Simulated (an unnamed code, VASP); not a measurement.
# Cross-check of CaF2 between VASP and the unnamed code, part 2 of 2

One calculation is typed for both programs; each brings its own data sets. How far apart do they land? The cell is taken from a series of runs on this material, whose earlier steps may have relaxed, scaled, displaced or heated it; both programs get it as it stands.

VASP 6.6.1 and the unnamed code.

So far. Step 2 (unnamed code: single point, HSE06): The run ends at a pressure of -1.04 GPa.

## 3. VASP: single point, HSE06

Level of this step: HSE06; plane waves and PAW (Ca_sv, F) (VASP).

The same cell, functional, mesh and smearing now go to VASP, with its own data sets.

Lines of VASP's logs that name or quote its potential files are left out.

The run reads the wave functions of an earlier VASP run, which isn't shown here.

The input, INCAR:

```
SYSTEM = CaF2
PREC = Accurate
ENCUT = 520
EDIFF = 1E-06
NELM = 100
ISMEAR = -1
SIGMA = 0.02
LREAL = .FALSE.
ALGO = Normal
LHFCALC = .TRUE.
AEXX = 0.25
GGA = PE
HFSCREEN = 0.208
LASPH = .TRUE.
NBANDS = 18
PRECFOCK = Fast
LORBIT = 11
LWAVE = .FALSE.
LCHARG = .FALSE.
KPAR = 8
ISIF = 2
```

The input, POSCAR:

```
CaF2
1.0
    0.0000000000      2.7456128541      2.7456128541
    2.7456128541      0.0000000000      2.7456128541
    2.7456128541      2.7456128541      0.0000000000
Ca F
1 2
Direct
    0.0000000000      0.0000000000      0.0000000000
    0.2500000000      0.2500000000      0.2500000000
    0.7500000000      0.7500000000      0.7500000000
```

The input, KPOINTS:

```
Automatic mesh
0
Gamma
6 6 6
0 0 0
```

The projector-augmented-wave data sets are Ca_sv and F (PBE family, release 64).

The run is started by

```
$ mpirun -np 8 vasp_std
```

Numbers of over 12 decimals in the logs are rounded to 6 here.

Log:

```text
[banner, memory and clock lines left out]
running    8 mpi-ranks, on    1 nodes
 distrk:  each k-point on    1 cores,    8 groups
 distr:  one band on    1 cores,    1 groups

 POSCAR found type information on POSCAR CaF
 POSCAR found :  2 types and       3 ions
|                                                                             |
|           W    W    AA    RRRRR   N    N  II  N    N   GGGG   !!!           |
|           W    W   A  A   R    R  NN   N  II  NN   N  G    G  !!!           |
|           W    W  A    A  R    R  N N  N  II  N N  N  G       !!!           |
|           W WW W  AAAAAA  RRRRR   N  N N  II  N  N N  G  GGG   !            |
|           WW  WW  A    A  R   R   N   NN  II  N   NN  G    G                |
|           W    W  A    A  R    R  N    N  II  N    N   GGGG   !!!           |
|                                                                             |
|     For optimal performance we recommend to set                             |
|       NCORE = 2 up to number-of-cores-per-socket                            |
|     NCORE specifies how many cores store one orbital (NPAR=cpu/NCORE).      |
|     This setting can greatly improve the performance of VASP for DFT.       |
|     The default, NCORE=1 might be grossly inefficient on modern             |
|     multi-core architectures or massively parallel machines. Do your        |
|     Unfortunately you need to use the default for GW and RPA                |
|     calculations (for HF NCORE is supported but not extensively tested      |
|     yet).                                                                   |
|                                                                             |

 LDA part: xc-table for (Slater+PW92), standard interpolation
 found WAVECAR, reading the header
 POSCAR, INCAR and KPOINTS ok, starting setup
 FFT: planning ... GRIDC
 FFT: planning ... GRID_SOFT
 FFT: planning ... GRID
 reading WAVECAR
 the WAVECAR file was read successfully
 initial charge from wavefunction
 entering main loop
       N       E                     dE             d eps       ncg     rms          rms(c)
DAV:   1    -0.206088850206E+02   -0.20609E+02   -0.48609E-01   680   0.762E+00    0.666E-01
DAV:   2    -0.206012477366E+02    0.76373E-02   -0.44492E-02   652   0.227E+00    0.322E-01
DAV:   3    -0.205995690852E+02    0.16787E-02   -0.99796E-03   690   0.841E-01    0.242E-01
DAV:   4    -0.205991598802E+02    0.40920E-03   -0.74648E-04   796   0.240E-01    0.147E-01
DAV:   5    -0.205989330382E+02    0.22684E-03   -0.22169E-04   700   0.143E-01    0.723E-02
DAV:   6    -0.205988716368E+02    0.61401E-04   -0.37429E-05   710   0.657E-02    0.395E-02
DAV:   7    -0.205988501502E+02    0.21487E-04   -0.84963E-06   802   0.329E-02    0.238E-02
DAV:   8    -0.205988439474E+02    0.62028E-05   -0.38559E-06   704   0.202E-02    0.146E-02
DAV:   9    -0.205988423723E+02    0.15752E-05   -0.10749E-06   564   0.120E-02    0.878E-03
DAV:  10    -0.205988421107E+02    0.26158E-06   -0.54113E-07   506   0.794E-03
   1 F= -.20598842E+02 E0= -.20598842E+02  d E =-.195317E-11
```

Hardware: 8 MPI ranks of AMD EPYC 9R45 (Zen 5), shared host.

OUTCAR, selected parts (step 3):

```text
ion  position               nearest neighbor table
   1  0.000  0.000  0.000-   3 2.38   3 2.38   3 2.38   2 2.38   3 2.38   2 2.38   2 2.38   2 2.38

  LATTYP: Found a face centered cubic cell.
 ALAT       =     5.4912257082

 Subroutine GETGRP returns: Found 48 space group operations
 (whereof 48 operations were pure point group operations)

The static configuration has the point symmetry O_h .

 Found     16 irreducible k-points:

   k-points           NKPTS =     16   k-points in BZ     NKDIM =    216   number of bands    NBANDS=     18

   dimension x,y,z NGX =    30 NGY =   30 NGZ =   30
   dimension x,y,z NGXF=    60 NGYF=   60 NGZF=   60

   ENCUT  =  520.0 eV  38.22 Ry    6.18 a.u.   7.22  7.22  7.22*2*pi/ulx,y,z

   NELECT =      24.0000    total number of electrons

 k-points in reciprocal lattice and weights: Automatic mesh
   0.00000000  0.00000000  0.00000000       0.005
   0.16666667  0.00000000  0.00000000       0.037
   0.33333333  0.00000000  0.00000000       0.037
   0.50000000  0.00000000  0.00000000       0.019
   0.16666667  0.16666667  0.00000000       0.028
   0.33333333  0.16666667  0.00000000       0.111
   0.50000000  0.16666667  0.00000000       0.111
  -0.33333333  0.16666667  0.00000000       0.111
  -0.16666667  0.16666667  0.00000000       0.056
[...]
-0.33333333  0.33333333  0.16666667       0.111
  -0.33333333  0.50000000  0.16666667       0.056

  exchange ACFDT corr.  =         0.00000000  see jH, gK, PRB 81, 115126

 average (electrostatic) potential at core
       1 -41.0923       2 -69.6252       3 -69.6252

 E-fermi :  -2.1966

 k-point     1 :       0.0000    0.0000    0.0000
  band No.  band energies     occupation
    ...
      8      -4.7980      2.00000
      9      -4.7980      2.00000
     10      -2.9184      2.00000
     11      -2.9184      2.00000
     12      -2.9184      2.00000
     13       6.5846      0.00000
     14       9.0891      0.00000
     15       9.0891      0.00000
     16      11.2970      0.00000
     17      11.2970      0.00000
    ...

 k-point     2 :       0.1667    0.0000    0.0000
  band No.  band energies     occupation
    ...
      8      -4.6739      2.00000
      9      -4.5814      2.00000
     10      -3.2118      2.00000
     11      -3.0421      2.00000
     12      -3.0421      2.00000
     13       7.2662      0.00000
     14       9.1401      0.00000
     15       9.1401      0.00000
     16      11.0368      0.00000
     17      11.2260      0.00000
    ...

 k-point     3 :       0.3333    0.0000    0.0000
  band No.  band energies     occupation
    ...
      8      -4.3793      2.00000
      9      -4.1629      2.00000
     10      -3.7128      2.00000
     11      -3.3276      2.00000
     12      -3.3276      2.00000
     13       8.6099      0.00000
     14       9.2476      0.00000
     15       9.2476      0.00000
     16      10.6880      0.00000
     17      11.0844      0.00000
    ...

  Total       -0.1698218     -0.1698218     -0.1698218      0.0000000      0.0000000      0.0000000
  in kB       -6.5728859     -6.5728859     -6.5728859      0.0000000      0.0000000      0.0000000
  external PRESSURE =      -6.5728859 kB  Pullay stress =       0.0000000 kB

  energy-cutoff  :      520.00
  volume of cell :       41.40
      direct lattice vectors                 reciprocal lattice vectors
     0.000000000  2.745612854  2.745612854    -0.182108705  0.182108705  0.182108705
     2.745612854  0.000000000  2.745612854     0.182108705 -0.182108705  0.182108705
     2.745612854  2.745612854  0.000000000     0.182108705  0.182108705 -0.182108705

 POSITION                                       TOTAL-FORCE (eV/Angst)
 -----------------------------------------------------------------------------------
      0.00000      0.00000      0.00000         0.000000      0.000000      0.000000
      1.37281      1.37281      1.37281        -0.000000      0.000000     -0.000000
      4.11842      4.11842      4.11842         0.000000     -0.000000     -0.000000
 -----------------------------------------------------------------------------------
    total drift:                                0.000000      0.000000      0.000000

  FREE ENERGIE OF THE ION-ELECTRON SYSTEM (eV)
  ---------------------------------------------------
  free  energy   TOTEN  =       -20.5988421107 eV

  energy  without entropy=      -20.5988421107  energy(sigma->0) =      -20.59884211

 total charge
# of ion       s       p       d       tot
------------------------------------------
    1        2.016   5.871   0.174   8.060
    2        1.741   4.425   0.000   6.166
    3        1.741   4.425   0.000   6.166
--------------------------------------------------
tot          5.498  14.720   0.174  20.392

[... 3 further parts left out ...]
```

The run ends at a pressure of -0.66 GPa.

## 4. Side by side

Known differences besides the potentials themselves: exact exchange at q = 0 is treated differently, which shows on coarse meshes; VASP keeps PBE cores, the unnamed code makes them for the functional; the cutoff is 600 eV in the unnamed code and 520 eV in VASP; VASP takes a coarser grid for exact exchange (PRECFOCK = Fast). Total energies have different zeros and are not compared.

The two programs side by side:

| quantity | unnamed code | VASP | difference |
| --- | --- | --- | --- |
| pressure (GPa) | -1.04 | -0.66 | -0.38 |
| gap on the k mesh (eV) | 9.265 | 9.237 | +0.027 |

A gap on the mesh is an upper bound, since the band edges may lie between its points.

## 5. Summary of results

* difference in gap on the k mesh (single point, HSE06): 0.027 eV

In words: The difference in gap on the k mesh is 0.027 eV (single point, HSE06), within the 0.08 eV picked in this series as the mark of a large difference. Such differences can come from data sets, numerical settings and the points named under the comparisons, not from the functional's error against experiment.

[Lines on the potential files, build, host, timing and source positions are cut from VASP's logs without a mark.]

[Logs are printed without paths, hosts, clocks, repeated set-up lines and the standing remarks that a program may print on its own settings, such as how far it seeks lower states.]

[Hosts, paths, dates, database ids (printed as entryN), source tags and the programs' standing remarks are cut or masked in the printed files.]

[VASP runs that did not converge can be left out without a line of their own.]
